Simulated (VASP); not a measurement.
# Driving VASP from ASE on SbPt

Do ASE scripts that read SbPt from different structure formats give one answer, and do several routes find one equilibrium volume? All runs use PBEsol. Left out of this account: 1 further run (self-consistent run: a reference on another mesh). The start is a cell from a database of measured crystal structures.

Main program and level: VASP 6.6.1; PBEsol; plane waves and PAW (Sb, Pt).

The database entry behind the starting cell differs from later determinations by our own check (about 0.2 % short), so it need not match the best structure at ambient conditions.

### 1. Set-up

It takes space group P6_3/mmc (No. 194, hexagonal). The conventional cell has a = 4.120 Å, b = 4.120 Å, c = 5.470 Å, α = 90.00°, β = 90.00°, γ = 120.00°. Nearest to Sb lie 6 Pt at 2.74 Å. Nearest to Pt lie 2 Pt at 2.73 Å and 6 Sb at 2.74 Å. Farther neighbours are not listed.

### 2. Self-consistent run (PBEsol, through ASE)

A single point through ASE, with the structure read from an extended xyz file.

Input file run.py:

```python
import numpy as np
from ase.calculators.vasp import Vasp
from ase.io import read
from ase.dft.bandgap import bandgap

atoms = read('SbPt.xyz')

calc = Vasp(
    xc='pbesol',
    pp='PBE',
    prec='Accurate',
    encut=400,
    ediff=1e-06,
    nelm=100,
    ismear=-1,
    sigma=0.05,
    lreal=False,
    algo='Normal',
    nbands=21,
    lasph=True,
    lorbit=11,
    lwave=False,
    lcharg=False,
    kpar=4,
    isif=2,
    pp_version='64',
    setups={'Sb': '', 'Pt': ''},
    kpts=(9, 9, 6),
    gamma=True,
    txt='vasp.out',
)
atoms.calc = calc

print("energy (eV):", round(atoms.get_potential_energy(), 6))
print("Fermi level (eV):", round(calc.get_fermi_level(), 4))
print("forces (eV/A):")
print(np.round(atoms.get_forces(), 4))
print("stress (GPa, Voigt, tension positive):", np.round(atoms.get_stress() * 160.21766, 3))
gap, p1, p2 = bandgap(calc, direct=False)
print("gap on the mesh (eV):", round(gap, 4))
```

Input file SbPt.xyz:

```xyz
4
Lattice="4.1200000000 0.0000000000 0.0000000000 -2.0600000000 3.5680246636 0.0000000000 0.0000000000 0.0000000000 5.4700000000" Properties=species:S:1:pos:R:3 pbc="T T T"
Sb    -0.0000000002      2.3786831092      1.3675000000
Sb     2.0600000002      1.1893415544      4.1025000000
Pt     0.0000000000      0.0000000000      0.0000000000
Pt     0.0000000000      0.0000000000      2.7350000000
```

The projector-augmented-wave data sets are Sb and Pt (PBE family, release 64).

Run with:

```sh
$ export ASE_VASP_COMMAND="mpirun -np 4 vasp_std"
$ python run.py
```

Output:

```text
energy (eV): -24.724652
Fermi level (eV): 10.1449
forces (eV/A):
[[ 0.  0.  0.]
 [-0.  0.  0.]
 [ 0.  0.  0.]
 [ 0.  0.  0.]]
stress (GPa, Voigt, tension positive): [-3.63  -3.63  -2.733 -0.    -0.    -0.   ]
gap on the mesh (eV): 0.0
```

The job ended after 7.4 s (4 MPI ranks of Intel Xeon 6975P-C (Granite Rapids), shared host; peak memory 0.78 GiB; 25 s of CPU time).

The logs omit lines about the potential files and the build; timing stands in the text.

ASE turned this into the INCAR:

```
ENCUT = 400.000000
SIGMA = 0.050000
EDIFF = 1.00e-06
ALGO = Normal
GGA = PS
PREC = Accurate
ISIF = 2
ISMEAR = -1
KPAR = 4
LORBIT = 11
NBANDS = 21
NELM = 100
LASPH = .TRUE.
LCHARG = .FALSE.
LWAVE = .FALSE.
LREAL = .FALSE.
```

The KPOINTS that ASE wrote:

```
KPOINTS created by Atomic Simulation Environment
0
Gamma
9 9 6
0 0 0
```

vasp.out:

```text
[banner, memory and clock lines left out]
running    4 mpi-ranks, on    1 nodes
 distrk:  each k-point on    1 cores,    4 groups
 distr:  one band on    1 cores,    1 groups

 POSCAR found type information on POSCAR SbPt
 POSCAR found :  2 types and       4 ions
|                                                                             |
|               ----> ADVICE to this user running VASP <----                  |
|                                                                             |
|     You enforced a specific xc type in the INCAR file but a different       |
|     [... a line on the potential file left out ...]
|     I HOPE YOU KNOW WHAT YOU ARE DOING!                                     |
|                                                                             |

 LDA part: xc-table for (Slater+PW92), standard interpolation
 POSCAR, INCAR and KPOINTS ok, starting setup
 FFT: planning ... GRIDC
 FFT: planning ... GRID_SOFT
 FFT: planning ... GRID
 WAVECAR not read
 entering main loop
       N       E                     dE             d eps       ncg     rms          rms(c)
DAV:   1     0.143578081444E+03    0.14358E+03   -0.10818E+04  2048   0.100E+03
DAV:   2    -0.186609787215E+02   -0.16224E+03   -0.15224E+03  2358   0.220E+02
DAV:   3    -0.253106362945E+02   -0.66497E+01   -0.64562E+01  2425   0.471E+01
DAV:   4    -0.253992585890E+02   -0.88622E-01   -0.88452E-01  2251   0.580E+00
DAV:   5    -0.254007145451E+02   -0.14560E-02   -0.14558E-02  2418   0.777E-01    0.141E+01
DAV:   6    -0.248732005906E+02    0.52751E+00   -0.22188E+00  2216   0.116E+01    0.713E+00
DAV:   7    -0.247652384564E+02    0.10796E+00   -0.25567E-01  2141   0.406E+00    0.375E+00
DAV:   8    -0.247324245846E+02    0.32814E-01   -0.80817E-02  2201   0.215E+00    0.335E-01
DAV:   9    -0.247320930838E+02    0.33150E-03   -0.25293E-03  2254   0.325E-01    0.197E-01
DAV:  10    -0.247320111500E+02    0.81934E-04   -0.76739E-04  2131   0.180E-01    0.467E-02
DAV:  11    -0.247320027542E+02    0.83958E-05   -0.27687E-05  2395   0.402E-02    0.184E-02
DAV:  12    -0.247320039307E+02   -0.11765E-05   -0.32289E-06  2090   0.119E-02    0.675E-03
DAV:  13    -0.247320034218E+02    0.50886E-06   -0.26489E-07  1203   0.346E-03
   1 F= -.24732003E+02 E0= -.24724652E+02  d E =-.147032E-01
```

OUTCAR, selected parts (step 2):

```text
ion  position               nearest neighbor table
   1  0.333  0.667  0.250-   3 2.74   4 2.74   3 2.74   4 2.74   3 2.74   4 2.74   2 3.62   2 3.62
                             2 3.62   2 3.62   2 3.62   2 3.62
   2  0.667  0.333  0.750-   3 2.74   4 2.74   3 2.74   4 2.74   3 2.74   4 2.74   1 3.62   1 3.62
                             1 3.62   1 3.62   1 3.62   1 3.62
   3  0.000  0.000  0.000-   4 2.73   4 2.73   1 2.74   2 2.74   2 2.74   1 2.74   2 2.74   1 2.74

  LATTYP: Found a hexagonal cell.
 ALAT       =     4.1200000000
 C/A-ratio  =     1.3276699029

 Subroutine GETGRP returns: Found 24 space group operations
 (whereof 12 operations were pure point group operations)

The static configuration has the point symmetry D_3d.
 The point group associated with its full space group is D_6h.

 Found     48 irreducible k-points:

   k-points           NKPTS =     48   k-points in BZ     NKDIM =     48   number of bands    NBANDS=     21

   dimension x,y,z NGX =    28 NGY =   28 NGZ =   36
   dimension x,y,z NGXF=    56 NGYF=   56 NGZF=   72

   ENCUT  =  400.0 eV  29.40 Ry    5.42 a.u.   6.72  6.72  8.92*2*pi/ulx,y,z

   NELECT =      30.0000    total number of electrons

 k-points in reciprocal lattice and weights: KPOINTS created by Atomic Simulation Env
   0.00000000  0.00000000  0.00000000       0.002
   0.11111111  0.00000000  0.00000000       0.012
   0.22222222  0.00000000  0.00000000       0.012
   0.33333333  0.00000000  0.00000000       0.012
   0.44444444  0.00000000  0.00000000       0.012
   0.11111111  0.11111111  0.00000000       0.012
   0.22222222  0.11111111  0.00000000       0.025
   0.33333333  0.11111111  0.00000000       0.025
   0.44444444  0.11111111  0.00000000       0.012
[...]
0.33333333  0.22222222  0.50000000       0.025
   0.33333333  0.33333333  0.50000000       0.004

 average (electrostatic) potential at core
       1 -82.8942       2 -82.8942       3 -64.1053       4 -64.1053

 E-fermi :  10.1449

 k-point     1 :       0.0000    0.0000    0.0000
  band No.  band energies     occupation
    ...
     10       6.4924      2.00000
     11       7.9458      2.00000
     12       7.9458      2.00000
     13      10.0622      1.67892
     14      10.0622      1.67892
     15      10.8974      0.00000
     16      12.5083      0.00000
     17      12.5134      0.00000
     18      13.8199      0.00000
     19      13.8199      0.00000
    ...

 k-point     2 :       0.1111    0.0000    0.0000
  band No.  band energies     occupation
    ...
     10       6.5470      2.00000
     11       7.9195      2.00000
     12       7.9468      2.00000
     13       9.1186      2.00000
     14       9.8208      1.99695
     15      10.7933      0.00000
     16      12.1115      0.00000
     17      12.6690      0.00000
     18      13.6425      0.00000
     19      13.9969      0.00000
    ...

 k-point     3 :       0.2222    0.0000    0.0000
  band No.  band energies     occupation
    ...
     10       6.6907      2.00000
     11       7.7429      2.00000
     12       7.8631      2.00000
     13       7.9507      2.00000
     14       9.1322      2.00000
     15      10.3697      0.02205
     16      11.2849      0.00000
     17      12.7246      0.00000
     18      13.7529      0.00000
     19      13.9655      0.00000
    ...

  Total        1.8216396      1.8216396      1.3714627     -0.0000000      0.0000000      0.0000000
  in kB       36.2961567     36.2961567     27.3263861     -0.0000000      0.0000000      0.0000000
  external PRESSURE =      33.3062332 kB  Pullay stress =       0.0000000 kB

  energy-cutoff  :      400.00
  volume of cell :       80.41
      direct lattice vectors                 reciprocal lattice vectors
     4.120000000  0.000000000  0.000000000     0.242718447  0.140133560  0.000000000
    -2.060000000  3.568024664  0.000000000     0.000000000  0.280267121  0.000000000
     0.000000000  0.000000000  5.470000000     0.000000000  0.000000000  0.182815356

 POSITION                                       TOTAL-FORCE (eV/Angst)
 -----------------------------------------------------------------------------------
     -0.00000      2.37868      1.36750         0.000000      0.000000      0.000000
      2.06000      1.18934      4.10250        -0.000000      0.000000      0.000000
      0.00000      0.00000      0.00000         0.000000      0.000000      0.000000
      0.00000      0.00000      2.73500         0.000000      0.000000      0.000000
 -----------------------------------------------------------------------------------
    total drift:                                0.000000     -0.000000      0.000000

  FREE ENERGIE OF THE ION-ELECTRON SYSTEM (eV)
  ---------------------------------------------------
  free  energy   TOTEN  =       -24.7320034218 eV

  energy  without entropy=      -24.7173002506  energy(sigma->0) =      -24.72465184

 total charge
# of ion       s       p       d       tot
------------------------------------------
    1        1.149   1.160   0.081   2.389
    2        1.149   1.160   0.081   2.389
    3        0.680   0.591   8.204   9.475
    4        0.680   0.591   8.204   9.475
--------------------------------------------------
tot          3.658   3.501  16.570  23.728

[... 3 further parts left out ...]
```

The PAW data sets were made with PBE, which is usual practice but a small mismatch for other functionals. At this level the cell is under a pressure of 3.3 GPa, so at these settings it is away from equilibrium.

Numbers from this step:

| Quantity | Value |
| --- | --- |
| SCF cycles | 13 |
| electrons | 30 |
| bands | 21 |
| irreducible k-points | 48 |
| symmetry operations | 24 |
| free energy (TOTEN) | -24.73 eV |
| energy at zero smearing | -24.72 eV |
| Fermi energy | 10.14 eV |
| pressure | 3.331 GPa |
| metallic | yes |

The pressure is 3.33 GPa and the largest force 0.000 eV/Å, so the cell is not at a minimum at these settings.

### 3. Self-consistent run (PBEsol, through ASE), try 2

The single point through ASE, with the structure read from a CIF with its space group. The mesh changes to 8×8×5, so this is no clean test of the format.

Changes to run.py since step 2:

```diff
@@ -5,3 +5,3 @@
 
-atoms = read('SbPt.xyz')
+atoms = read('SbPt.cif')
 
@@ -27,3 +27,3 @@
     setups={'Sb': '', 'Pt': ''},
-    kpts=(9, 9, 6),
+    kpts=(8, 8, 5),
     gamma=True,
```

Input file SbPt.cif:

```cif
data_SbPt
_cell_length_a 4.12000000
_cell_length_b 4.12000000
_cell_length_c 5.47000000
_cell_angle_alpha 90.00000000
_cell_angle_beta 90.00000000
_cell_angle_gamma 120.00000000
_space_group_name_H-M_alt 'P6_3/mmc'
_space_group_name_Hall '-P 6c 2c'
_space_group_IT_number 194
loop_
_space_group_symop_operation_xyz
'x,y,z'
'-x,-y,-z'
'x-y,x,z+1/2'
'-x+y,-x,-z+1/2'
'-y,x-y,z'
'y,-x+y,-z'
'-x,-y,z+1/2'
'x,y,-z+1/2'
'-x+y,-x,z'
'x-y,x,-z'
'y,-x+y,z+1/2'
'-y,x-y,-z+1/2'
'-y,-x,-z+1/2'
'y,x,z+1/2'
'-x,-x+y,-z'
'x,x-y,z'
'-x+y,y,-z+1/2'
'x-y,-y,z+1/2'
'y,x,-z'
'-y,-x,z'
'x,x-y,-z+1/2'
'-x,-x+y,z+1/2'
'x-y,-y,-z'
'-x+y,y,z'
loop_
_atom_site_label
_atom_site_type_symbol
_atom_site_symmetry_multiplicity
_atom_site_Wyckoff_symbol
_atom_site_fract_x
_atom_site_fract_y
_atom_site_fract_z
_atom_site_occupancy
Sb1 Sb 2 c 0.3333333333 0.6666666667 0.2500000000 1
Pt1 Pt 2 a 0.0000000000 0.0000000000 0.0000000000 1
```

Output:

```text
energy (eV): -24.696772
Fermi level (eV): 10.1561
forces (eV/A):
[[ 0. -0.  0.]
 [-0.  0.  0.]
 [-0. -0.  0.]
 [ 0. -0.  0.]]
stress (GPa, Voigt, tension positive): [-3.647 -3.647 -2.947  0.    -0.    -0.   ]
gap on the mesh (eV): 0.0
```

Wall time 5.6 s (4 MPI ranks); peak memory 0.71 GiB; 18 s of CPU time.

The INCAR that ASE wrote:

```
ENCUT = 400.000000
SIGMA = 0.050000
EDIFF = 1.00e-06
ALGO = Normal
GGA = PS
PREC = Accurate
ISIF = 2
ISMEAR = -1
KPAR = 4
LORBIT = 11
NBANDS = 21
NELM = 100
LASPH = .TRUE.
LCHARG = .FALSE.
LWAVE = .FALSE.
LREAL = .FALSE.
```

ASE turned this into the KPOINTS:

```
KPOINTS created by Atomic Simulation Environment
0
Gamma
8 8 5
0 0 0
```

vasp.out:

```text
[banner, memory and clock lines left out]
running    4 mpi-ranks, on    1 nodes
 distrk:  each k-point on    1 cores,    4 groups
 distr:  one band on    1 cores,    1 groups

 POSCAR found type information on POSCAR SbPt
 POSCAR found :  2 types and       4 ions
 [... a notice as in an earlier step ...]

 LDA part: xc-table for (Slater+PW92), standard interpolation
 POSCAR, INCAR and KPOINTS ok, starting setup
 FFT: planning ... GRIDC
 FFT: planning ... GRID_SOFT
 FFT: planning ... GRID
 WAVECAR not read
 entering main loop
       N       E                     dE             d eps       ncg     rms          rms(c)
DAV:   1     0.142244204800E+03    0.14224E+03   -0.10880E+04  1284   0.101E+03
DAV:   2    -0.187994841203E+02   -0.16104E+03   -0.15118E+03  1489   0.218E+02
DAV:   3    -0.252922656475E+02   -0.64928E+01   -0.63023E+01  1551   0.467E+01
DAV:   4    -0.253715436107E+02   -0.79278E-01   -0.79215E-01  1355   0.561E+00
DAV:   5    -0.253728265485E+02   -0.12829E-02   -0.12827E-02  1549   0.745E-01    0.142E+01
DAV:   6    -0.248443809746E+02    0.52845E+00   -0.21039E+00  1390   0.115E+01    0.708E+00
DAV:   7    -0.247388106104E+02    0.10557E+00   -0.23046E-01  1325   0.380E+00    0.368E+00
DAV:   8    -0.247088380502E+02    0.29973E-01   -0.74885E-02  1415   0.203E+00    0.315E-01
DAV:   9    -0.247084765289E+02    0.36152E-03   -0.23333E-03  1421   0.310E-01    0.193E-01
DAV:  10    -0.247083843319E+02    0.92197E-04   -0.74649E-04  1370   0.173E-01    0.437E-02
DAV:  11    -0.247083786215E+02    0.57104E-05   -0.25633E-05  1484   0.377E-02    0.203E-02
DAV:  12    -0.247083794474E+02   -0.82593E-06   -0.26389E-06  1274   0.109E-02
   1 F= -.24708379E+02 E0= -.24696772E+02  d E =-.232142E-01
```

Parts of OUTCAR (step 3):

```text
 Found     30 irreducible k-points:

   k-points           NKPTS =     30   k-points in BZ     NKDIM =     30   number of bands    NBANDS=     21

   NELECT =      30.0000    total number of electrons

 E-fermi :  10.1561

 k-point     1 :       0.0000    0.0000    0.0000
  band No.  band energies     occupation
    ...
     10       6.4873      2.00000
     11       7.9479      2.00000
     12       7.9479      2.00000
     13      10.0626      1.73300
     14      10.0626      1.73300
     15      10.9024      0.00000
     16      12.5038      0.00000
     17      12.5136      0.00000
     18      13.8179      0.00000
     19      13.8179      0.00000
    ...

 k-point     2 :       0.1250    0.0000    0.0000
  band No.  band energies     occupation
    ...
     10       6.5558      2.00000
     11       7.9154      2.00000
     12       7.9492      2.00000
     13       8.9340      2.00000
     14       9.7563      1.99933
     15      10.7674      0.00001
     16      12.0248      0.00000
     17      12.6944      0.00000
     18      13.6290      0.00000
     19      14.0073      0.00000
    ...

  Total        1.8302514      1.8302514      1.4792709      0.0000000      0.0000000      0.0000000
  in kB       36.4677476     36.4677476     29.4744630      0.0000000      0.0000000      0.0000000
  external PRESSURE =      34.1366527 kB  Pullay stress =       0.0000000 kB

 POSITION                                       TOTAL-FORCE (eV/Angst)
 -----------------------------------------------------------------------------------
     -0.00000      2.37868      1.36750         0.000000     -0.000000      0.000000
      2.06000      1.18934      4.10250        -0.000000      0.000000      0.000000
      0.00000      0.00000      0.00000        -0.000000     -0.000000      0.000000
      0.00000      0.00000      2.73500         0.000000     -0.000000      0.000000
 -----------------------------------------------------------------------------------
    total drift:                               -0.000000      0.000000      0.000000

  FREE ENERGIE OF THE ION-ELECTRON SYSTEM (eV)
  ---------------------------------------------------
  free  energy   TOTEN  =       -24.7083794474 eV

  energy  without entropy=      -24.6851652829  energy(sigma->0) =      -24.69677237

 total charge
# of ion       s       p       d       tot
------------------------------------------
    1        1.150   1.158   0.081   2.389
    2        1.150   1.158   0.081   2.389
    3        0.680   0.591   8.204   9.475
    4        0.680   0.591   8.204   9.475
--------------------------------------------------
tot          3.659   3.498  16.570  23.727

[... 7 parts as in an earlier step ...]

[... 6 further parts left out ...]
```

The k-mesh is coarse for a metal. At this level the cell is under a pressure of 3.4 GPa, so at these settings it is away from equilibrium.

Numbers from this step:

```yaml
scf_cycles: 12
irreducible_k_points: 30
free_energy_toten: -24.71 eV
energy_at_zero_smearing: -24.70 eV
fermi_energy: 10.16 eV
pressure: 3.414 GPa
```

The energy lies +6.97 meV an atom from the first script, on another mesh.

[end of part 1 of 3]

[Lines on the potential files, build, host, timing and source positions are cut from VASP's logs without a mark.]

[Logs are printed without paths, hosts, clocks, repeated set-up lines and the standing remarks that a program may print on its own settings, such as how far it seeks lower states.]

[Hosts, paths, dates, database ids (printed as entryN), source tags and the programs' standing remarks are cut or masked in the printed files.]

[A measured line is paired with the nearest computed mode of its activity, which favours agreement.]

[In band tables of VASP the shares of atoms and orbitals are scaled to a sum of 1 inside the atoms' spheres.]
